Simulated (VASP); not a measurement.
Computed with PBE GGA, VASP's PBE PAW potentials (set 64) (plane waves; VASP).

The input files of a VASP run:

File KPOINTS:
```
Automatic mesh
0
Gamma
3 7 6
0 0 0
```

### POSCAR
```
GeS
1
   10.8297408122     0.0000000000     0.0000000000
    0.0000000000     3.6939728823     0.0000000000
    0.0000000000     0.0000000000     4.4101551383
Ge S
4 4
Direct
  0.8722500000   0.2500000000   0.3668900000
  0.1277500000   0.7500000000   0.6331100000
  0.6277500000   0.7500000000   0.8668900000
  0.3722500000   0.2500000000   0.1331100000
  0.6548300000   0.2500000000   0.5147900000
  0.3451700000   0.7500000000   0.4852100000
  0.8451700000   0.7500000000   0.0147900000
  0.1548300000   0.2500000000   0.9852100000
```

### INCAR
```
ALGO = Fast
EDIFF = 1E-5
EDIFFG = -0.03
ENCUT = 400
GGA = PE
IBRION = 2
ISIF = 2
ISMEAR = 0
LASPH = T
LCHARG = F
LMAXMIX = 4
LREAL = F
LWAVE = F
NELM = 100
NELMIN = 4
NSW = 20
PREC = Normal
SIGMA = 0.05
SYSTEM = GeS
```

POTCAR, in this order: Ge S (PBE.64 set). Program: vasp_std.

Without a dispersion term in the relaxation, distances and binding between the weakly bound layers, chains or molecules are unreliable, and so is what depends on them.

What does the run give for the energy per atom (σ→0), band gap (on the k-mesh)?

- energy per atom (σ→0) = -4.574 eV/atom
- band gap (on the k-mesh) = 1.16 eV

### OSZICAR
```
...
   5 F= -.36590185E+02 E0= -.36590185E+02  d E =-.841754E-03
       N       E                     dE             d eps       ncg     rms          rms(c)
DAV:   1    -0.365900408074E+02    0.14600E-03   -0.12124E-01  1633   0.159E+00    0.193E-01
RMM:   2    -0.365906045120E+02   -0.56370E-03   -0.63456E-03  1600   0.438E-01    0.321E-02
RMM:   3    -0.365907219627E+02   -0.11745E-03   -0.12061E-03  1702   0.197E-01    0.428E-02
RMM:   4    -0.365907196139E+02    0.23488E-05   -0.16204E-04  1654   0.776E-02    0.212E-02
RMM:   5    -0.365907190510E+02    0.56295E-06   -0.41900E-05  1265   0.371E-02
   6 F= -.36590719E+02 E0= -.36590719E+02  d E =-.137569E-02
```

The starting fractional positions come from a computed database's entry for layered GeS (Pnma); the cell lengths differ from that entry's. This run relaxes the ions in a fixed cell. Symmetry was kept, so distortions that lower it aren't found.
